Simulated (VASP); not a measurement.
AgCl in VASP 6.6.1, single-point calculation

INCAR

```
NSW = 0
GGA = PE
ISMEAR = -1
LWAVE = .FALSE.
LREAL = .FALSE.
NELM = 74
NBANDS = 16
IBRION = -1
LCHARG = .FALSE.
ISPIN = 2
SIGMA = 0.02
MAGMOM = 1
LASPH = .TRUE.
EDIFF = 1E-7
ISIF = 2
PREC = Accurate
ENCUT = 520
```

KPOINTS

```
KPOINTS created by Atomic Simulation Environment
0
Gamma
8 8 8
0 0 0
```

POSCAR

```
Ag Cl
 1.0000000000000000
     3.3432959860999998    0.0000000000000000    0.0000000000000000
     0.0000000000000000    3.3432959860999998    0.0000000000000000
     0.0000000000000000    0.0000000000000000    3.4371592997999998
 Ag  Cl
   1   1
Cartesian
  0.0000000000000000  0.0000000000000000  0.0000000000000000
  1.6716479930499999  1.6716479930499999  1.7185796498999999
```

The recommended PBE PAW datasets give the neutral cell 18 valence electrons.

Command

```
mpirun -np 1 vasp_std
```

Standard output (part)

```
POSCAR found type information on POSCAR AgCl
 POSCAR found :  2 types and       2 ions
|     EEEEEEE  RRRRRR   RRRRRR   OOOOOOO  RRRRRR      ###     ###     ###     |
|     E        R     R  R     R  O     O  R     R     ###     ###     ###     |
|     E        R     R  R     R  O     O  R     R     ###     ###     ###     |
|     EEEEE    RRRRRR   RRRRRR   O     O  RRRRRR       #       #       #      |
|     E        R    R   R    R   O     O  R    R      ###     ###     ###     |
|     EEEEEEE  R     R  R     R  OOOOOOO  R     R     ###     ###     ###     |
|     ERROR: You have set 1 value(s) for MAGMOM; however for                  |
|     spin-polarized calculations (ISPIN=2), MAGMOM has to be a list of       |
|     NIONS values. NIONS=2 in your calculation.                              |
|       ---->  I REFUSE TO CONTINUE WITH THIS SICK JOB ... BYE!!! <----       |
```

VASP stopped before the first electronic step.

Problem. Why shouldn't this run be trusted?

Solution. Too few starting moments. VASP stopped before the first electronic step.

Timing: the VASP run behind this (2 atoms in its input) lasted 0.4 s of wall time on one MPI rank of Intel Xeon 6975P-C. The host was shared with other jobs.
